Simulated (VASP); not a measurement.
# Sr3Be (Fm-3m) in VASP: further runs, part 2 of 2

VASP 6.6.1. Earlier steps stand in the parts before.

## Step 3: Single point, PBEsol

This run uses another cell than the first one, of 35.76 Å³/atom.

Contents of INCAR:

```
PREC     = Accurate       # precision mode
ENCUT    = 520            # plane-wave cutoff, eV
EDIFF    = 1E-6           # SCF threshold, eV
ISMEAR   = -1             # smearing method
SIGMA    = 0.1            # smearing width, eV
LREAL    = False          # projectors in reciprocal space
LASPH    = True           # aspherical terms in the spheres
NELM     = 80             # most SCF steps
ALGO     = Normal         # electronic algorithm
ISIF     = 2              # what is computed and relaxed
LWAVE    = False          # write WAVECAR
LCHARG   = True           # write CHGCAR
GGA      = PS             # functional
LELF     = True           # ELF
LVHAR    = True         
NBANDS   = 24             # bands
```

Contents of KPOINTS:

```
Automatic mesh
0
Gamma
  5 5 5
```

Contents of POSCAR:

```
Sr3Be
1.0
    0.0000000000      4.1508648508      4.1508648508
    4.1508648508      0.0000000000      4.1508648508
    4.1508648508      4.1508648508      0.0000000000
Be Sr
1 3
Direct
    0.0000000000      0.0000000000      0.0000000000
    0.5000000000      0.5000000000      0.5000000000
    0.2500000000      0.2500000000      0.2500000000
    0.7500000000      0.7500000000      0.7500000000
```

Potentials or basis: VASP PAW PBE potentials, release 64 (Be, Sr_sv).

Started as:

```console
> cat potpaw_PBE.64/Be/POTCAR potpaw_PBE.64/Sr_sv/POTCAR > POTCAR
> mpirun -np 1 vasp_std > vasp.out
```

OUTCAR:

```text
PREC = Accurate
   ENCUT = 520
   EDIFF = 1E-6
   ISMEAR = -1
   LREAL = False
   LASPH = True
   NELM = 80
   ISIF = 2
   GGA = PS

 ion  position               nearest neighbor table
   1  0.000  0.000  0.000-   4 3.59   4 3.59   4 3.59   3 3.59   4 3.59   3 3.59   3 3.59   3 3.59

   2  0.500  0.500  0.500-   3 3.59   3 3.59   3 3.59   3 3.59   4 3.59   4 3.59   4 3.59   4 3.59

   3  0.250  0.250  0.250-   1 3.59   1 3.59   1 3.59   1 3.59   2 3.59   2 3.59   2 3.59   2 3.59
                             4 4.15   4 4.15   4 4.15   4 4.15   4 4.15   4 4.15
   4  0.750  0.750  0.750-   2 3.59   2 3.59   2 3.59   1 3.59   2 3.59   1 3.59   1 3.59   1 3.59
                             3 4.15   3 4.15   3 4.15   3 4.15   3 4.15   3 4.15

  LATTYP: Found a face centered cubic cell.
 ALAT       =     8.3017297016

  Lattice vectors:

 A1 = (   0.0000000000,   4.1508648508,   4.1508648508)
 A2 = (   4.1508648508,   0.0000000000,   4.1508648508)
 A3 = (   4.1508648508,   4.1508648508,   0.0000000000)

Analysis of symmetry for initial positions (statically):
=====================================================================
 Subroutine PRICEL returns:
 Original cell was already a primitive cell.

 Routine SETGRP: Setting up the symmetry group for a
 face centered cubic supercell.

 Subroutine GETGRP returns: Found 48 space group operations
 (whereof 48 operations were pure point group operations)
 out of a pool of 48 trial point group operations.

The static configuration has the point symmetry O_h .

Analysis of symmetry for dynamics (positions and initial velocities):
=====================================================================
 Subroutine PRICEL returns:
 Original cell was already a primitive cell.

 Routine SETGRP: Setting up the symmetry group for a
 face centered cubic supercell.

 Subroutine GETGRP returns: Found 48 space group operations
 (whereof 48 operations were pure point group operations)
 out of a pool of 48 trial point group operations.

The dynamic configuration has the point symmetry O_h .

 Subroutine INISYM returns: Found 48 space group operations
 (whereof 48 operations are pure point group operations),
 and found     1 'primitive' translations

----------------------------------------------------------------------------------------

                                     Primitive cell

  volume of cell :     143.0361

  direct lattice vectors                    reciprocal lattice vectors
     0.000000000  4.150864851  4.150864851    -0.120456825  0.120456825  0.120456825
     4.150864851  0.000000000  4.150864851     0.120456825 -0.120456825  0.120456825
     4.150864851  4.150864851  0.000000000     0.120456825  0.120456825 -0.120456825

  length of vectors
     5.870209368  5.870209368  5.870209368     0.208637341  0.208637341  0.208637341

  position of ions in fractional coordinates (direct lattice)
     0.000000000  0.000000000  0.000000000
     0.500000000  0.500000000  0.500000000
     0.250000000  0.250000000  0.250000000
     0.750000000  0.750000000  0.750000000

  ion indices of the primitive-cell ions
   primitive index   ion index
                 1           1
                 2           2
[... 25 lines left out ...]
 ===========================================

 Found     10 irreducible k-points:

 Following reciprocal coordinates:
            Coordinates               Weight
  0.000000  0.000000  0.000000      1.000000
  0.200000  0.000000  0.000000      8.000000
  0.400000  0.000000  0.000000      8.000000
  0.200000  0.200000  0.000000      6.000000
  0.400000  0.200000  0.000000     24.000000
 -0.400000  0.200000  0.000000     24.000000
 -0.200000  0.200000  0.000000     12.000000
  0.400000  0.400000  0.000000      6.000000
 -0.400000  0.400000  0.000000     12.000000
 -0.400000  0.400000  0.200000     24.000000
   k-points           NKPTS =     10   k-points in BZ     NKDIM =     10   number of bands    NBANDS=     24
   number of dos      NEDOS =    301   number of ions     NIONS =      4
   total plane-waves  NPLWV = 110592
   dimension x,y,z NGX =    48 NGY =   48 NGZ =   48
   dimension x,y,z NGXF=    96 NGYF=   96 NGZF=   96
   ions per type =               1   3
   NGX,Y,Z   is equivalent  to a cutoff of  13.59, 13.59, 13.59 a.u.
   NGXF,Y,Z  is equivalent  to a cutoff of  27.19, 27.19, 27.19 a.u.
 SYSTEM =  unknown system
   PREC   = accura    normal or accurate (medium, high low for compatibility)
   ISTART =      0    job   : 0-new  1-cont  2-samecut
   ICHARG =      2    charge: 1-file 2-atom 10-const
   ISPIN  =      1    spin polarized calculation?
   LNONCOLLINEAR =      F non collinear calculations
   LSORBIT =      F    spin-orbit coupling
   LASPH  =      T    aspherical Exc in radial PAW
   ENCUT  =  520.0 eV  38.22 Ry    6.18 a.u.  10.91 10.91 10.91*2*pi/ulx,y,z
   NELM   =     80;   NELMIN=  2; NELMDL= -5     # of ELM steps
   EDIFF  = 0.1E-05   stopping-criterion for ELM
   LREAL  =      F    real-space projection
   EDIFFG = 0.1E-04   stopping-criterion for IOM
   NSW    =      0    number of steps for IOM
   IBRION =     -1    ionic relax: 0-MD 1-quasi-New 2-CG
   NFREE  =      0    steps in history (QN), initial steepest desc. (CG)
   ISIF   =      2    stress and relaxation
   ISYM   =      2    0-nonsym 1-usesym 2-fastsym
   POTIM  = 0.5000    time-step for ionic-motion
   TEBEG  =    0.0;   TEEND  =   0.0 temperature during run
   PSTRESS=    0.0 pullay stress
   NELECT =      32.0000    total number of electrons
   NUPDOWN=      -1.0000    fix difference up-down
   EMIN   =  10.00;   EMAX   =-10.00  energy-range for DOS
   EFERMI =   0.00;   METHOD = LEGACY
   ISMEAR =    -1;   SIGMA  =   0.10  broadening in eV -4-tet -1-fermi 0-gaus
   EFERMI_NEDOS =   21; number of points for ismear=-14 and -15
   IALGO  =     38    algorithm
   IMIX   =      4    mixing-type and parameters
     AMIX     =   0.40;   BMIX     =  1.00
     AMIX_MAG =   1.60;   BMIX_MAG =  1.00
  volume/ion in A,a.u.               =      35.76       241.31
  Fermi-wavevector in a.u.,A,eV,Ry     =   0.993824  1.878055 13.438291  0.987687
  Thomas-Fermi vector in A             =   2.125733
   LORBIT       =      0    0 simple, 1 ext, 2 COOP (PROOUT), +10 PAW based schemes
   GGA     = PS    functional components
   LHFCALC =     F    Hartree Fock is set to
   AEXX    =    0.0000 exact exchange contribution
   IVDW    =     0    specifies the selected vdW correction
   LEPSILON=     F    determine dielectric tensor
   LRPA    =     F    only Hartree local field effects (RPA)
 non-spin polarized calculation
  energy-cutoff  :      520.00
  volume of cell :      143.04
 maximum number of plane-waves:      3867
 NGX is ok and might be reduce to    48
   NGX = 21   NGY = 21   NGZ = 21

 number of electron      32.0000000 magnetization

 Free energy of the ion-electron system (eV)
  ---------------------------------------------------
  ext. energy  EPLUGINS =         0.00000000
  ---------------------------------------------------
  free energy    TOTEN  =        -7.55329357 eV

  energy without entropy =       -7.41969890  energy(sigma->0) =       -7.48649624

 E-fermi :   2.2350     XC(G=0):  -8.3295

 val. band max:        2.2336255368   @ k =   0.2000   0.2000   0.0000
 cond. band min:       2.2617582372   @ k =   0.0000   0.0000   0.0000
 fundamental gap:      0.0281327004
 Fermi energy:         2.2350084081

 k-point     1 :       0.0000    0.0000    0.0000
  band No.  band energies     occupation
      1     -34.0914      2.00000
      2     -33.6831      2.00000
      3     -33.6703      2.00000
      4     -16.2222      2.00000
      5     -16.2222      2.00000
      6     -16.2222      2.00000
[... 259 lines left out ...]
     23       4.7682      0.00000
     24       5.2738      0.00000

------------------------ aborting loop because EDIFF is reached ----------------------------------------

  FORCE on cell =-STRESS in cart. coord.  units (eV):
  Direction    XX          YY          ZZ          XY          YZ          ZX
  --------------------------------------------------------------------------------------
  -------------------------------------------------------------------------------------
  Total       -0.0057794     -0.0057794     -0.0057794     -0.0000000     -0.0000000      0.0000000
  in kB       -0.0647366     -0.0647366     -0.0647366     -0.0000000     -0.0000000      0.0000000
  external PRESSURE =      -0.0647366 kB  Pullay stress =       0.0000000 kB

 VOLUME and BASIS-vectors are now :
 -----------------------------------------------------------------------------
  energy-cutoff  :      520.00
  volume of cell :      143.04
      direct lattice vectors                 reciprocal lattice vectors
     0.000000000  4.150864851  4.150864851    -0.120456825  0.120456825  0.120456825
     4.150864851  0.000000000  4.150864851     0.120456825 -0.120456825  0.120456825
     4.150864851  4.150864851  0.000000000     0.120456825  0.120456825 -0.120456825

 POSITION                                       TOTAL-FORCE (eV/Angst)
 -----------------------------------------------------------------------------------
      0.00000      0.00000      0.00000        -0.000000      0.000000     -0.000000
      4.15086      4.15086      4.15086        -0.000000      0.000000     -0.000000
      2.07543      2.07543      2.07543        -0.000000     -0.000000      0.000000
      6.22630      6.22630      6.22630         0.000000      0.000000     -0.000000
 -----------------------------------------------------------------------------------
    total drift:                               -0.000000     -0.000000     -0.000000

  FREE ENERGIE OF THE ION-ELECTRON SYSTEM (eV)
  ---------------------------------------------------
  free  energy   TOTEN  =        -7.5532935734 eV

  energy  without entropy=       -7.4196988999  energy(sigma->0) =       -7.48649624
```

It took 56 s on 1 thread of Intel Xeon Platinum 8259CL at 2.50GHz (Skylake/Cascade Lake), shared host; peak memory 0.31 GiB.

What came out:

| Quantity | Value |
| --- | --- |
| Free energy | -7.5533 eV |
| Pressure | 0.0 GPa |

Caveat: the PAW data sets were made with another functional, which shifts forces and pressure a little.
